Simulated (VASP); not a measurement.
# NaTlS2 (I-III-VI2 ordering on zincblende lattice): one PBE single-point calculation in two programs

```xyz
4
Lattice="2.1096 1.2180 7.3698 -2.1096 1.2180 7.3698 0.0000 -2.4360 7.3698" Properties=species:S:1:pos:R:3 pbc="T T T"
Na    2.1096    1.2180    7.4450
Tl    0.0000    0.0000   10.8332
S     0.0000    0.0000    8.4438
S     0.0000    0.0000   19.3395
```

The two codes use different PAW datasets and cutoffs. VASP's cell holds 32 valence electrons and the unnamed code's 34. The unnamed code's stress includes a Pulay correction; VASP's doesn't.

Cutoffs: 520 eV in VASP, 420 eV in the unnamed code. k meshes: 8×8×8 and 8×8×8.

|  | VASP | unnamed code |
| --- | --- | --- |
| gap between bands v and c | -0.01 eV (bands overlap: a metal) | -0.01 eV (bands overlap: a metal) |
| least direct gap | 0.00 eV | 0.00 eV |
| pressure | 1.2 GPa | 1.3 GPa |
| largest force | 0.16 eV/Å | 0.20 eV/Å |

Band v is the last that the valence electrons fill when counted band by band, and c is the next. Levels in eV from the top of v, the unnamed code:

```tsv
point	v−1	v	c	c+1
Γ	-0.26	0.00	0.00	4.31
T	-0.02	-0.02	0.41	4.40
H_2	-0.96	-0.93	2.05	4.18
H_0	-0.96	-0.93	2.05	4.18
L	-1.48	-0.28	1.68	3.92
S_0	-1.00	-0.92	2.07	4.18
S_2	-1.00	-0.92	2.07	4.18
F	-1.11	-0.23	1.17	3.27
```

VASP:

| point | v−1 | v | c | c+1 |
| --- | --- | --- | --- | --- |
| Γ | -0.26 | 0.00 | 0.00 | 4.32 |
| T | -0.02 | -0.02 | 0.41 | 4.41 |
| H_2 | -0.96 | -0.93 | 2.05 | 4.19 |
| H_0 | -0.96 | -0.93 | 2.05 | 4.19 |
| L | -1.48 | -0.28 | 1.68 | 3.93 |
| S_0 | -1.00 | -0.92 | 2.07 | 4.19 |
| S_2 | -1.00 | -0.92 | 2.07 | 4.19 |
| F | -1.11 | -0.23 | 1.17 | 3.27 |

Forces (eV/Å), VASP:

```csv
atom,Fx,Fy,Fz
Na,0.000,0.000,-0.008
Tl,0.000,0.000,0.070
S,0.000,0.000,-0.163
S,0.000,0.000,0.100
```

unnamed code:

| atom | Fx | Fy | Fz |
| --- | --- | --- | --- |
| Na | 0.000 | 0.000 | -0.004 |
| Tl | 0.000 | 0.000 | 0.105 |
| S | 0.000 | 0.000 | -0.198 |
| S | 0.000 | 0.000 | 0.097 |

Cost: the PBE single point behind this (4 atoms in its input) took 7.5 min on one MPI rank of Intel Xeon Platinum 8488C. Launch command: `mpirun -np 1 vasp_std`. The host was shared with other jobs.
